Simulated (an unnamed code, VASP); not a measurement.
KBi6Os: VASP beside the unnamed code

INCAR

```
SYSTEM = KBi6Os
PREC = Accurate ; ENCUT = 520
EDIFF = 1E-6 ; ISMEAR = -1
SIGMA = 0.1 ; LREAL = .FALSE.
LASPH = .TRUE. ; NELM = 80
ALGO = Normal ; ISIF = 2
LWAVE = .FALSE. ; LCHARG = .TRUE.
GGA = RP ; LELF = .TRUE.
LVHAR = .TRUE. ; NBANDS = 64
```

File KPOINTS:

```
Automatic mesh
0
G
  3 3 3
  0 0 0
```

File POSCAR:

```
KBi6Os
1.0
    6.3917594700      0.0000000000      0.0000000000
   -0.7988870800      6.3416349900      0.0000000000
   -0.7988870800     -0.9058343400      6.2766155200
Os Bi K
1 6 1
Direct
    0.0000000000      0.0000000000      0.0000000000
    0.7170000000      0.7890000000      0.1030000000
    0.1030000000      0.7170000000      0.7890000000
    0.7890000000      0.1030000000      0.7170000000
    0.2830000000      0.2110000000      0.8970000000
    0.8970000000      0.2830000000      0.2110000000
    0.2110000000      0.8970000000      0.2830000000
    0.5000000000      0.5000000000      0.5000000000
```

Input for the unnamed code:

```yaml
crystal:
  lattice:
    - [6.39175947, 0.0, 0.0]
    - [-0.79888708, 6.34163499, 0.0]
    - [-0.79888708, -0.90583434, 6.27661552]
  atoms:
    - { symbol: Os, position: [0.0, 0.0, 0.0] }
    - { symbol: Bi, position: [0.717, 0.789, 0.103] }
    - { symbol: Bi, position: [0.103, 0.717, 0.789] }
    - { symbol: Bi, position: [0.789, 0.103, 0.717] }
    - { symbol: Bi, position: [0.283, 0.211, 0.897] }
    - { symbol: Bi, position: [0.897, 0.283, 0.211] }
    - { symbol: Bi, position: [0.211, 0.897, 0.283] }
    - { symbol: K, position: [0.5, 0.5, 0.5] }
  symmetry: { tolerance: 0.0003 }
kpoints:
  mp_grid: { grid: [3, 3, 3], shift: [0, 0, 0] }
magnetization:
  spin_polarized: false
scf:
  occupations: { method: fermi_dirac }
hamiltonian:
  pseudopotentials: { kind: paw }
  xc: rpbe
basis:
  ecutwfc: 500
output:
  forces: true
  stress: true
  eigenvalues: true
  write_density: true
  write_potential: true
  elf: true
  volumetric_format: npy
```

The cell was built by a generator and needn't be a form met in nature.

Alike in both runs: task single point; functional RPBE; k mesh 3 × 3 × 3; no spin polarisation.

```csv
,VASP,unnamed code
version,VASP 6.6.1,unnamed code
potentials or method,"VASP PAW PBE potentials, release 64 (Os, Bi_d, K_sv)",PAW plane waves
plane-wave cutoff (eV),520,500
occupations,"fermi-dirac, width 0.1 eV",fermi-dirac
valence electrons in the cell,107,115
```

```tsv
	VASP	unnamed code	unnamed code less VASP
gap on the k mesh at the Fermi level (eV)	none	none	-
pressure (GPa)	26.7	26.1	-0.64
largest component of the traceless stress (GPa)	2.27	2.23	-0.042
rms of the force components (eV/Å)	4.584	4.468	-0.1167
```

Atom by atom the forces differ by 0.117 eV/Å (rms over components). A gap of «none» marks a metal or a gap that the smearing closes. The two sets of potentials don't hold the same shells in valence. The unnamed code warned: «structure_snapped_to_symmetry».

Caveats: so large a pressure means that the cell lies far from this level's equilibrium, or that cutoff or potentials fall short (VASP); the potentials were made for another functional, which shifts forces and pressure (VASP); spin-orbit coupling is left out, which moves the levels of the heavy elements.
